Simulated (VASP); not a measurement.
Calculation: RPBE GGA, VASP's PBE PAW potentials (set 64) (plane waves; VASP).

VASP ran on this input.

POSCAR:
```
VN
1
    0.0000000000     2.1137008550     2.1137008550
    2.1137008550     0.0000000000     2.1137008550
    2.1137008550     2.1137008550     0.0000000000
V N
1 1
Direct
  0.0000000000   0.0000000000   0.0000000000
  0.5000000000   0.5000000000   0.5000000000
```

INCAR:
```
SYSTEM  =  VN
PREC  =  Accurate; ENCUT  =  520; LREAL  =  .FALSE.
LASPH  =  .TRUE.
EDIFF  =  1E-7; NELM  =  100; ALGO  =  Normal
LMAXMIX  =  4
ISMEAR  =  1; SIGMA  =  0.1
GGA  =  RP
ISIF  =  2
LWAVE  =  .FALSE.; LCHARG  =  .FALSE.
```

**KPOINTS**
```
Automatic mesh
0
Gamma
15 15 15
0 0 0
```

POTCAR, in this order: V_sv N (PBE.64 set). Program: vasp_std.

What does the run give for the energy per atom (σ→0), pressure, band gap (on the k-mesh)?

- energy per atom (σ→0) = -9113 meV/atom
- band gap (on the k-mesh) = none (metal, semimetal or under 0.01 eV)
- pressure = -15.23 GPa

File OSZICAR:
```
...
DAV:   9    -0.182306050675E+02    0.36192E-03   -0.26997E-02  3330   0.182E+00    0.504E-01
DAV:  10    -0.182276873872E+02    0.29177E-02   -0.60829E-03  4030   0.114E+00    0.303E-01
DAV:  11    -0.182273029799E+02    0.38441E-03   -0.38685E-03  3185   0.869E-01    0.159E-01
DAV:  12    -0.182272171561E+02    0.85824E-04   -0.20087E-04  3125   0.215E-01    0.792E-02
DAV:  13    -0.182271962117E+02    0.20944E-04   -0.74878E-05  3240   0.122E-01    0.129E-02
DAV:  14    -0.182271961121E+02    0.99678E-07   -0.26165E-06  3350   0.199E-02    0.384E-03
DAV:  15    -0.182271960730E+02    0.39009E-07   -0.59025E-08  1775   0.308E-03
   1 F= -.18227196E+02 E0= -.18226764E+02  d E =-.129565E-02
```

The compound is VN in the rock salt structure, which distorts at low temperature. This cell is one point of a volume scan, at 1.06 of the reference volume. The run is not spin-polarised, so no magnetic state was tried. VASP warned that the highest band is occupied, so more bands are needed.
